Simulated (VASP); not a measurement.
Computed with modified Becke-Johnson potential (mBJ) with spin-orbit coupling, VASP's PBE PAW potentials (set 64) (plane waves; VASP).

Input for VASP

File KPOINTS:
```
Automatic mesh
0
Gamma
4 5 5
0 0 0
```

### POSCAR
```
Sn
12.4920410
  0.5000000022   0.0000000000   0.0000000000
  0.0000000000   0.3736421649   0.0000000000
  0.0000000000   0.0000000000   0.3777613424
Sn
4
Cartesian
  0.0004810704   0.0000000000   0.0000000000
  0.1245189302   0.0000000000   0.1888806712
  0.2504810714   0.1868210824   0.1888806712
  0.3745189313   0.1868210824   0.0000000000
```

File KPOINTS_OPT:
```
k-points along high-symmetry lines
15
Line-mode
Reciprocal
  0.000000   0.000000   0.000000 ! GAMMA
  0.500000   0.500000   0.000000 ! S

  0.000000   0.000000   0.000000 ! GAMMA
  0.000000   0.000000   0.500000 ! Z

  0.000000   0.000000   0.000000 ! GAMMA
  0.500000   0.000000   0.000000 ! X

  0.000000   0.000000   0.000000 ! GAMMA
  0.000000   0.500000   0.000000 ! Y

  0.000000   0.000000   0.000000 ! GAMMA
  0.500000   0.000000   0.500000 ! U

  0.000000   0.000000   0.000000 ! GAMMA
  0.000000   0.500000   0.500000 ! T

  0.500000   0.500000   0.000000 ! S
  0.500000   0.500000   0.500000 ! R

  0.000000   0.000000   0.500000 ! Z
  0.500000   0.500000   0.500000 ! R
```

### INCAR
```
# general
SYSTEM      =  Sn
PREC        =  Accurate
ENCUT       =  400
LREAL       =  .FALSE.
LASPH       =  .TRUE.

# electronic loop
EDIFF       =  1E-6
NELM        =  200   # most electronic steps
ALGO        =  Normal   # blocked Davidson
LMAXMIX     =  4   # l cut-off of mixed one-centre charges
LMIXTAU     =  .TRUE.

# smearing
ISMEAR      =  0
SIGMA       =  0.05   # width (eV)

# functional
METAGGA     =  MBJ
GGA_COMPAT  =  .FALSE.

# spin
MAGMOM      =  0 0 0 0 0 0 0 0 0 0 0 0
LSORBIT     =  .TRUE.

# ions
ISIF        =  0

# output
LWAVE       =  .FALSE.
LCHARG      =  .FALSE.
LORBIT      =  11   # lm-projected
```

POTCAR, in this order: Sn_d (PBE.64 set). Program: vasp_ncl.

What VASP printed:

OUTCAR:
```
 ion  position               nearest neighbor table
   1  0.001  0.000  0.000-   4 2.81   4 2.81   2 2.82   2 2.82
   2  0.249  0.000  0.500-   3 2.81   3 2.81   1 2.82   1 2.82
   3  0.501  0.500  0.500-   2 2.81   2 2.81   4 2.82   4 2.82
   4  0.749  0.500  0.000-   1 2.81   1 2.81   3 2.82   3 2.82
  LATTYP: Found a simple orthorhombic cell.
 ALAT       =     4.6675532431
 B/A-ratio  =     1.0110243916
 C/A-ratio  =     1.3381787420
 Subroutine PRICEL returns following result:
  LATTYP: Found a body centered orthorhombic cell.
 ALAT       =     4.6675532431
 B/A-ratio  =     1.0110243916
 C/A-ratio  =     1.3381787420
 Subroutine GETGRP returns: Found  8 space group operations
The static configuration has the point symmetry C_2v.
 The point group associated with its full space group is D_2h.
The dynamic configuration has the point symmetry C_2v.
The overall configuration has the point symmetry C_2v.
 Subroutine INISYM returns: Found  8 space group operations
 Subroutine IBZKPT returns following result:
 Found     27 irreducible k-points:

 Following reciprocal coordinates:
            Coordinates               Weight
  0.000000  0.000000  0.000000      1.000000
  0.250000  0.000000  0.000000      2.000000
  0.500000  0.000000  0.000000      1.000000
  0.000000  0.200000  0.000000      2.000000
  0.250000  0.200000  0.000000      4.000000
  0.500000  0.200000  0.000000      2.000000
  0.000000  0.400000  0.000000      2.000000
  0.250000  0.400000  0.000000      4.000000
  0.500000  0.400000  0.000000      2.000000
  0.000000  0.000000  0.200000      2.000000
  0.250000  0.000000  0.200000      4.000000
  0.500000  0.000000  0.200000      2.000000
  0.000000  0.200000  0.200000      4.000000
  0.250000  0.200000  0.200000      8.000000
  0.500000  0.200000  0.200000      4.000000
  0.000000  0.400000  0.200000      4.000000
  0.250000  0.400000  0.200000      8.000000
  0.500000  0.400000  0.200000      4.000000
  0.000000  0.000000  0.400000      2.000000
  0.250000  0.000000  0.400000      4.000000
  0.500000  0.000000  0.400000      2.000000
  0.000000  0.200000  0.400000      4.000000
  0.250000  0.200000  0.400000      8.000000
  0.500000  0.200000  0.400000      4.000000
  0.000000  0.400000  0.400000      4.000000
  0.250000  0.400000  0.400000      8.000000
  0.500000  0.400000  0.400000      4.000000
   k-points           NKPTS =     27   k-points in BZ     NKDIM =     27   number of bands    NBANDS=     66
   number of dos      NEDOS =    301   number of ions     NIONS =      4
   total plane-waves  NPLWV =  40320
   dimension x,y,z NGX =    42 NGY =   30 NGZ =   32
   dimension x,y,z NGXF=    84 NGYF=   60 NGZF=   64
   ions per type =               4
   PREC   = accura    normal or accurate (medium, high low for compatibility)
   ISTART =      0    job   : 0-new  1-cont  2-samecut
   ICHARG =      2    charge: 1-file 2-atom 10-const
   ISPIN  =      1    spin polarized calculation?
   LNONCOLLINEAR =      T non collinear calculations
   LSORBIT =      T    spin-orbit coupling
   INIWAV =      1    electr: 0-lowe 1-rand  2-diag
   ENCUT  =  400.0 eV  29.40 Ry    5.42 a.u.  10.19  7.61  7.70*2*pi/ulx,y,z
   NELM   =    200;   NELMIN=  2; NELMDL= -5     # of ELM steps
   EDIFF  = 0.1E-05   stopping-criterion for ELM
   LREAL  =      F    real-space projection
   NLSPLINE    = F    spline interpolate recip. space projectors
   LMAXMIX     =    4 max onsite mixed and CHGCAR
   VOSKOWN=      0    Vosko Wilk Nusair interpolation
   EDIFFG = 0.1E-04   stopping-criterion for IOM
   NSW    =      0    number of steps for IOM
   NBLOCK =      1;   KBLOCK =      1    inner block; outer block
...
```

### OSZICAR
```
       N       E                     dE             d eps       ncg     rms          rms(c)
DAV:   1     0.178501331364E+04    0.17850E+04   -0.23429E+04  3692   0.210E+03
DAV:   2     0.127408750577E+04   -0.51093E+03   -0.50156E+03  3564   0.595E+02
DAV:   3     0.118025391210E+04   -0.93834E+02   -0.90602E+02  3968   0.223E+02
DAV:   4     0.117441866481E+04   -0.58352E+01   -0.57789E+01  4004   0.635E+01
DAV:   5     0.117416022053E+04   -0.25844E+00   -0.25814E+00  5206   0.117E+01    0.869E+00
DAV:   6     0.117482759420E+04    0.66737E+00   -0.10312E+01  3692   0.260E+01    0.524E+00
DAV:   7     0.117386224955E+04   -0.96534E+00   -0.55497E+01  3954   0.506E+01    0.389E+00
DAV:   8     0.117636867471E+04    0.25064E+01   -0.18894E+01  3590   0.311E+01    0.111E+00
DAV:   9     0.117493706527E+04   -0.14316E+01   -0.51239E+00  3818   0.758E+00    0.189E+00
DAV:  10     0.117491123802E+04   -0.25827E-01   -0.17375E-01  5164   0.214E+00    0.211E+00
DAV:  11     0.117349086567E+04   -0.14204E+01   -0.16723E+00  3790   0.521E+00    0.313E+00
DAV:  12     0.117597483035E+04    0.24840E+01   -0.14103E+01  3816   0.207E+01    0.255E+00
DAV:  13     0.117566134038E+04   -0.31349E+00   -0.27863E+00  3588   0.822E+00    0.432E+00
DAV:  14     0.117569248245E+04    0.31142E-01   -0.10883E-01  3708   0.199E+00    0.381E+00
DAV:  15     0.117575003468E+04    0.57552E-01   -0.10717E-01  3718   0.283E+00    0.283E+00
DAV:  16     0.117538971009E+04   -0.36032E+00   -0.55435E-01  4454   0.845E+00    0.143E+00
DAV:  17     0.117516649993E+04   -0.22321E+00   -0.54581E-01  3908   0.769E+00    0.323E+00
DAV:  18     0.117511236489E+04   -0.54135E-01   -0.45695E-02  4178   0.177E+00    0.352E+00
DAV:  19     0.117517013534E+04    0.57770E-01   -0.43769E-03  3772   0.538E-01    0.332E+00
DAV:  20     0.117566905296E+04    0.49892E+00   -0.11072E-01  4518   0.393E+00    0.184E+00
DAV:  21     0.117605661472E+04    0.38756E+00   -0.10461E-01  3656   0.279E+00    0.125E+00
DAV:  22     0.117616510019E+04    0.10849E+00   -0.46223E-02  3754   0.831E-01    0.126E+00
DAV:  23     0.117622572291E+04    0.60623E-01   -0.38337E-03  4126   0.367E-01    0.113E+00
DAV:  24     0.117618606945E+04   -0.39653E-01   -0.19887E-03  3982   0.341E-01    0.971E-01
DAV:  25     0.117614962769E+04   -0.36442E-01   -0.16774E-03  3640   0.297E-01    0.871E-01
DAV:  26     0.117612109478E+04   -0.28533E-01   -0.46344E-04  3796   0.149E-01    0.915E-01
DAV:  27     0.117612149817E+04    0.40339E-03   -0.17482E-03  3742   0.192E-01    0.864E-01
DAV:  28     0.117619040316E+04    0.68905E-01   -0.13717E-02  4216   0.117E+00    0.551E-01
DAV:  29     0.117621264363E+04    0.22240E-01   -0.38144E-03  4346   0.490E-01    0.390E-01
DAV:  30     0.117621866848E+04    0.60248E-02   -0.11498E-03  3804   0.238E-01    0.318E-01
DAV:  31     0.117622290618E+04    0.42377E-02   -0.19551E-03  4122   0.387E-01    0.177E-01
DAV:  32     0.117622905199E+04    0.61458E-02   -0.16181E-03  3998   0.308E-01    0.870E-02
DAV:  33     0.117623427753E+04    0.52255E-02   -0.40388E-04  3894   0.111E-01    0.500E-02
DAV:  34     0.117623769370E+04    0.34162E-02   -0.58157E-05  5068   0.380E-02    0.389E-02
DAV:  35     0.117623826136E+04    0.56766E-03   -0.41369E-06  3170   0.175E-02    0.374E-02
DAV:  36     0.117623922663E+04    0.96526E-03   -0.45819E-06  2792   0.135E-02    0.368E-02
DAV:  37     0.117624673899E+04    0.75124E-02   -0.27121E-05  3664   0.436E-02    0.287E-02
DAV:  38     0.117625479262E+04    0.80536E-02   -0.10220E-04  3852   0.750E-02    0.152E-02
DAV:  39     0.117625784693E+04    0.30543E-02   -0.11300E-05  3790   0.258E-02    0.726E-03
DAV:  40     0.117625821208E+04    0.36515E-03   -0.11179E-06  2604   0.500E-03    0.516E-03
DAV:  41     0.117625951501E+04    0.13029E-02   -0.70596E-07  2226   0.765E-03    0.311E-03
DAV:  42     0.117626027063E+04    0.75562E-03   -0.28652E-07  1860   0.335E-03    0.145E-03
DAV:  43     0.117625978866E+04   -0.48196E-03   -0.44383E-07  1834   0.500E-03    0.717E-04
DAV:  44     0.117625963427E+04   -0.15439E-03   -0.91354E-08  1788   0.192E-03    0.965E-04
DAV:  45     0.117625987864E+04    0.24437E-03   -0.44431E-08  1788   0.205E-03    0.817E-04
DAV:  46     0.117626013038E+04    0.25173E-03   -0.23988E-08  1788   0.862E-04    0.634E-04
DAV:  47     0.117626032618E+04    0.19580E-03   -0.12017E-08  1788   0.745E-04    0.286E-04
DAV:  48     0.117626035467E+04    0.28494E-04   -0.82385E-09  1788   0.555E-04    0.193E-04
DAV:  49     0.117626038398E+04    0.29304E-04   -0.34082E-09  1788   0.398E-04    0.119E-04
DAV:  50     0.117626038652E+04    0.25433E-05   -0.18782E-09  1788   0.280E-04    0.117E-04
DAV:  51     0.117626035477E+04   -0.31748E-04   -0.45993E-09  1788   0.399E-04    0.160E-04
DAV:  52     0.117626035579E+04    0.10178E-05   -0.14447E-09  1788   0.335E-04    0.145E-04
DAV:  53     0.117626039626E+04    0.40471E-04   -0.58640E-10  1788   0.169E-04    0.120E-04
DAV:  54     0.117626043067E+04    0.34409E-04   -0.52638E-10  1788   0.258E-04    0.136E-04
DAV:  55     0.117626049276E+04    0.62085E-04   -0.46992E-09  1788   0.504E-04    0.234E-04
DAV:  56     0.117626049302E+04    0.25979E-06   -0.39371E-09  1788   0.308E-04
   1 F= 0.11762605E+04 E0= 0.11762605E+04  d E =-.346479E-07  mag=     0.0000     0.0000    -0.0000
       N       E                     dE             ncg
       N       E                     dE             ncg
       N       E                     dE             ncg
       N       E                     dE             ncg
       N       E                     dE             ncg
```

File OUTCAR:
```
------------------------ aborting loop because EDIFF is reached ----------------------------------------
  volume of cell :      137.58
      direct lattice vectors                 reciprocal lattice vectors
     6.246020527  0.000000000  0.000000000     0.160101939  0.000000000  0.000000000
     0.000000000  4.667553243  0.000000000     0.000000000  0.214245012  0.000000000
     0.000000000  0.000000000  4.719010178     0.000000000  0.000000000  0.211908846
 POSITION                                       TOTAL-FORCE (eV/Angst)
 -----------------------------------------------------------------------------------
      0.00601      0.00000      0.00000        -0.046643      0.000000      0.000000
      1.55550      0.00000      2.35951         0.046643     -0.000000      0.000000
      3.12902      2.33378      2.35951        -0.046643      0.000000      0.000000
      4.67851      2.33378      0.00000         0.046643     -0.000000     -0.000000
 -----------------------------------------------------------------------------------
    total drift:                                0.000000      0.000000      0.000000
  FREE ENERGIE OF THE ION-ELECTRON SYSTEM (eV)
  ---------------------------------------------------
  free  energy   TOTEN  =      1176.2604930163 eV

  energy  without entropy=     1176.2604930509  energy(sigma->0) =     1176.26049303

     CMBJ =    1.0000

     CMBJA=   -0.0120

     CMBJB=    1.0230

     CMBJE=    0.5000

    CMBJ =    1.1951

 total charge

# of ion       s       p       d       tot
------------------------------------------
    1        1.032   1.242   9.968  12.242
    2        1.032   1.242   9.968  12.242
    3        1.032   1.242   9.968  12.242
    4        1.032   1.242   9.968  12.242
--------------------------------------------------
tot          4.130   4.968  39.871  48.969

 magnetization (x)

# of ion       s       p       d       tot
------------------------------------------
    1       -0.000   0.000  -0.000   0.000
    2       -0.000   0.000   0.000  -0.000
    3        0.000   0.000  -0.000   0.000
    4       -0.000   0.000   0.000  -0.000
--------------------------------------------------
tot         -0.000   0.000  -0.000   0.000

 magnetization (y)

# of ion       s       p       d       tot
------------------------------------------
    1        0.000  -0.000   0.000  -0.000
    2        0.000   0.000   0.000   0.000
    3        0.000  -0.000   0.000  -0.000
    4        0.000   0.000   0.000   0.000
--------------------------------------------------
tot          0.000   0.000   0.000   0.000

 magnetization (z)

# of ion       s       p       d       tot
------------------------------------------
    1        0.000   0.000   0.000   0.000
    2        0.000   0.000   0.000   0.000
    3        0.000   0.000   0.000   0.000
    4        0.000   0.000   0.000   0.000
--------------------------------------------------
tot          0.000   0.000   0.000   0.000

 Ion:    1  E_soc:     -0.1083853

 Ion:    2  E_soc:     -0.1083853

 Ion:    3  E_soc:     -0.1083853

 Ion:    4  E_soc:     -0.1083853
```
(Selected blocks of OUTCAR.)

File OUTCAR:
```
 val. band max:        5.6679718736   @ k =   0.0000   0.0000   0.0000

 cond. band min:       5.9793871845   @ k =   0.0000   0.0000   0.0000


 Fermi energy:         5.8236787019

 k-point     1 :       0.0000    0.0000    0.0000
  band No.  band energies     occupation
      1     -17.0953      1.00000
      2     -17.0953      1.00000
      3     -17.0936      1.00000
      4     -17.0936      1.00000
      5     -17.0849      1.00000
      6     -17.0849      1.00000
      7     -17.0822      1.00000
      8     -17.0822      1.00000
      9     -16.9977      1.00000
     10     -16.9977      1.00000
     11     -16.9924      1.00000
     12     -16.9924      1.00000
     13     -16.9920      1.00000
     14     -16.9920      1.00000
     15     -16.9843      1.00000
     16     -16.9843      1.00000
     17     -16.1873      1.00000
     18     -16.1873      1.00000
     19     -16.0710      1.00000
     20     -16.0710      1.00000
     21     -16.0704      1.00000
     22     -16.0704      1.00000
     23     -15.9780      1.00000
     24     -15.9780      1.00000
     25     -15.9774      1.00000
     26     -15.9774      1.00000
     27     -15.9758      1.00000
     28     -15.9758      1.00000
     29     -15.9630      1.00000
     30     -15.9630      1.00000
     31     -15.9289      1.00000
     32     -15.9289      1.00000
     33     -15.9057      1.00000
     34     -15.9057      1.00000
     35     -15.8467      1.00000
     36     -15.8467      1.00000
     37     -15.8446      1.00000
     38     -15.8446      1.00000
     39     -15.8202      1.00000
     40     -15.8202      1.00000
     41      -4.9021      1.00000
     42      -4.9021      1.00000
     43      -1.7107      1.00000
     44      -1.7107      1.00000
     45      -1.6684      1.00000
     46      -1.6684      1.00000
     47       2.8722      1.00000
     48       2.8722      1.00000
     49       2.9705      1.00000
     50       2.9705      1.00000
     51       5.1245      1.00000
...
```

mBJ is a potential without an energy functional, so only the levels count. The band edges printed above are those of the 4×5×5 mesh alone; with the k-points along the high-symmetry lines included, there is no gap.

The compound is Sn in the diamond structure, grey tin, stable below 13 °C. This cell is a strained (110) film, orthorhombic (Imma) and strongly compressed along the cube axis: 6.246 Å there and 4.668 and 4.719 Å along the face diagonals, against 6.489 and 4.588 Å in the cubic crystal.
